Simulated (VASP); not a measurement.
Here is the system:

```xyz
2
Lattice="2.8573 0.0000 0.0000 0.0000 2.8573 0.0000 0.0000 0.0000 2.8573" Properties=species:S:1:pos:R:3 pbc="T T T"
Cr     0.0000     0.0000     0.0000
Cr     1.4287     1.4287     1.4287
```
Starting moments (μB, in the order of the record's atoms Cr Cr): 1.0 -1.0.

Level of theory: PBE GGA, VASP's PBE PAW potentials (set 64) (plane waves; VASP 6.6.1). Run with 480 eV cut-off, 12×12×12 Γ-centred mesh, first-order Methfessel-Paxton smearing of 0.10 eV, potentials Cr_pv.

Stress in GPa, positive for a compressed cell; the cube axes lie along x, y and z, and the ions stay on their sites.

```json
[
 {"strain": "none", "σxx": "1.25", "σyy": "1.25", "σzz": "1.25"},
 {"strain": "εxx = +1.0 %, εzz = +1.0 %", "σxx": "-3.49", "σyy": "0.18", "σzz": "-3.49"},
 {"strain": "εxx = -1.5 %, εyy = -1.5 %, εzz = -1.5 %", "σxx": "11.40", "σyy": "11.40", "σzz": "11.40"}
]
```

Question: Fit C11 and C12 to these rows, and predict the stress for εxx = +3.0 %, εyy = +3.0 %, εzz = +3.0 %.

Answer: Least squares on Δσ_i = −C11 ε_i − C12 (ε_j + ε_k) over all components shown gives C11 = 462 GPa and C12 = 95 GPa, and so σxx, σyy, σzz = -18.31, -18.31, -18.31 GPa. The run gave -11.07, -11.07, -11.07 GPa; the difference holds the non-linear terms and numerical noise.

Left out are shears, moved atoms, failed runs and, from the fit, strains over 2.5 %.

The compound is Cr in the bcc, AFM order structure. The spin order is the one that the start imposed; others were not tried in this run.
